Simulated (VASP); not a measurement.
# Hf2Pd2Se2Br2O3 (P6mm) in VASP: notebook, part 2 of 2

VASP 6.6.1. Earlier steps stand in the parts before.

### 4 Single point, PBE

This run uses another cell than the first one, of 22.20 Å³/atom.

File INCAR:

```
PREC = Accurate ; ENCUT = 520
EDIFF = 1E-6 ; ISMEAR = -1
SIGMA = 0.05 ; LREAL = F
LASPH = T ; NELM = 60
ALGO = Fast ; ISIF = 2
LWAVE = F ; LCHARG = F
GGA = PE ; NBANDS = 53
```

File KPOINTS:

```
Automatic mesh
0
Gamma
  4 4 2
```

File POSCAR:

```
Hf2Pd2Se2Br2O3
1.0
    5.7620429665     -0.0000028883      0.0000000000
   -2.8810189819      4.9900770308      0.0000000000
    0.0000000000      0.0000000000      8.4923983224
Hf Pd Se Br O
2 2 2 2 3
Direct
    0.3333333333      0.6666666667      0.5411255826
    0.6666666667      0.3333333333      0.5411255826
    0.3333333333      0.6666666667      0.1300240127
    0.6666666667      0.3333333333      0.1300240127
    0.3333333333      0.6666666667      0.8566307537
    0.6666666667      0.3333333333      0.8566307537
    0.0000000000      0.0000000000      0.1393417558
    0.0000000000      0.0000000000      0.6539209506
    0.5000000000      0.0000000000      0.4286388652
    0.0000000000      0.5000000000      0.4286388652
    0.5000000000      0.5000000000      0.4286388652
```

Potentials or basis: VASP PAW PBE potentials, release 64 (Hf_pv, Pd, Se, Br, O).

Launch:

```console
cat potpaw_PBE.64/Hf_pv/POTCAR potpaw_PBE.64/Pd/POTCAR potpaw_PBE.64/Se/POTCAR potpaw_PBE.64/Br/POTCAR potpaw_PBE.64/O/POTCAR > POTCAR
mpirun -np 1 vasp_std > vasp.out
```

OUTCAR:

```text
PREC = Accurate
   ENCUT = 520
   EDIFF = 1E-6
   ISMEAR = -1
   LREAL = F
   LASPH = T
   NELM = 60
   ISIF = 2
   GGA = PE

 ion  position               nearest neighbor table
   1  0.333  0.667  0.541-   9 1.92  10 1.92  11 1.92   5 2.68   2 3.33   2 3.33   2 3.33   3 3.49

   2  0.667  0.333  0.541-   9 1.92  10 1.92  11 1.92   6 2.68   1 3.33   1 3.33   1 3.33   4 3.49

   3  0.333  0.667  0.130-   5 2.32   4 3.33   4 3.33   4 3.33   1 3.49
[... 657 lines left out ...]
  in kB       -4.0269411     -4.0269411     -3.4969849     -0.0000000      0.0000000     -0.0000000
  external PRESSURE =      -3.8502891 kB  Pullay stress =       0.0000000 kB

 VOLUME and BASIS-vectors are now :
 -----------------------------------------------------------------------------
  energy-cutoff  :      520.00
  volume of cell :      244.18
      direct lattice vectors                 reciprocal lattice vectors
     5.762042967 -0.000002888  0.000000000     0.173549606  0.100198796  0.000000000
    -2.881018982  4.990077031  0.000000000     0.000000100  0.200397766  0.000000000
     0.000000000  0.000000000  8.492398322     0.000000000  0.000000000  0.117752367

 POSITION                                       TOTAL-FORCE (eV/Angst)
 -----------------------------------------------------------------------------------
      0.00000      3.32672      4.59545        -0.000000      0.000000     -0.162747
      2.88102      1.66336      4.59545         0.000000     -0.000000     -0.162747
      0.00000      3.32672      1.10422         0.000000      0.000000      0.038958
      2.88102      1.66336      1.10422         0.000000     -0.000000      0.038958
      0.00000      3.32672      7.27485         0.000000     -0.000000     -0.046361
      2.88102      1.66336      7.27485        -0.000000      0.000000     -0.046361
      0.00000      0.00000      1.18335        -0.000000      0.000000     -0.001554
      0.00000      0.00000      5.55336         0.000000     -0.000000     -0.003553
      2.88102     -0.00000      3.64017         0.000000     -0.000000      0.115135
     -1.44051      2.49504      3.64017         0.000000     -0.000000      0.115135
      1.44051      2.49504      3.64017         0.000000      0.000000      0.115135
 -----------------------------------------------------------------------------------
    total drift:                                0.000000      0.000000     -0.001880

  FREE ENERGIE OF THE ION-ELECTRON SYSTEM (eV)
  ---------------------------------------------------
  free  energy   TOTEN  =       -68.1294962726 eV

  energy  without entropy=      -68.0229791404  energy(sigma->0) =      -68.07623771
```

OSZICAR:

```text
N       E                     dE             d eps       ncg     rms          rms(c)
DAV:   1     0.570819499566E+03    0.57082E+03   -0.41223E+04   848   0.143E+03
[... 11 lines left out ...]
RMM:  13    -0.681306331414E+02    0.65124E-02   -0.18505E-02  1058   0.341E-01    0.500E-01
RMM:  14    -0.681297224699E+02    0.91067E-03   -0.75408E-03  1032   0.245E-01    0.322E-01
RMM:  15    -0.681295157784E+02    0.20669E-03   -0.23054E-03  1040   0.142E-01    0.802E-02
RMM:  16    -0.681294865961E+02    0.29182E-04   -0.42489E-04  1110   0.648E-02    0.536E-02
RMM:  17    -0.681294996636E+02   -0.13068E-04   -0.12814E-04  1175   0.260E-02    0.270E-02
RMM:  18    -0.681294962625E+02    0.34011E-05   -0.21844E-05  1018   0.160E-02    0.157E-02
RMM:  19    -0.681294962726E+02   -0.10091E-07   -0.55608E-06   850   0.707E-03
   1 F= -.68129496E+02 E0= -.68076238E+02  d E =-.106517E+00
```

stdout:

```text
POSCAR found type information on POSCAR HfPdSeBrO
 POSCAR found :  5 types and      11 ions
 scaLAPACK will be used
 LDA part: xc-table for (Slater+PW92), standard interpolation
 POSCAR, INCAR and KPOINTS ok, starting setup
 FFT: planning ... GRIDC
 FFT: planning ... GRID_SOFT
 FFT: planning ... GRID
 WAVECAR not read
 entering main loop
```

Run time: 4.6 min. Hardware: 1 thread of Oxide Virtual Turin-like, shared host; peak memory 0.41 GiB.

What came out:

| Quantity | Value |
| --- | --- |
| Free energy | -68.1295 eV |
| Pressure | -0.4 GPa |
| Largest force | 0.163 eV/Å |
| Band gap on the k mesh | zero (bands 42 and 43 overlap by 0.09 eV) |

Forces on the atoms (eV/Å):
```
Hf   0.000  0.000 -0.163
Hf   0.000  0.000 -0.163
Pd   0.000  0.000  0.039
Pd   0.000  0.000  0.039
Se   0.000  0.000 -0.046
Se   0.000  0.000 -0.046
Br   0.000  0.000 -0.002
Br   0.000  0.000 -0.004
O    0.000  0.000  0.115
O    0.000  0.000  0.115
O    0.000  0.000  0.115
```

Caveat: the k points lie up to 0.37 Å⁻¹ apart; spin-orbit coupling is left out, which moves the levels of the heavy elements.

### 5 Summary

| level | cell | k mesh | gap on the mesh (eV) | pressure (GPa) | largest force (eV/Å) |
| --- | --- | --- | --- | --- | --- |
| PBE+D3(BJ) | a = 5.645, b = 5.645, c = 8.253 Å, angles 90.0, 90.0, 120.0°, 11 atoms, atomic positions A | 4 × 4 × 3 | none | -0.4 | 0.18 |
| PBE+D3(BJ) | a = 5.659, b = 5.659, c = 8.273 Å, angles 90.0, 90.0, 120.0°, 11 atoms, atomic positions B | 4 × 4 × 3 | none | -0.7 | 0.18 |
| PBE | a = 5.762, b = 5.762, c = 8.492 Å, angles 90.0, 90.0, 120.0°, 11 atoms, atomic positions C | 4 × 4 × 2 | none | -0.4 | 0.16 |

Alike in all rows: task single point; potentials or basis VASP PAW PBE potentials, release 64 (Hf_pv, Pd, Se, Br, O); no spin polarisation; cutoff (eV) 520; smearing fermi-dirac 0.05 eV.

Caveats: some runs use coarse meshes; spin-orbit coupling is left out, which moves the levels of the heavy elements; three body term missing (at least some runs).

Absolute energies hang on the potentials; compare differences alone.
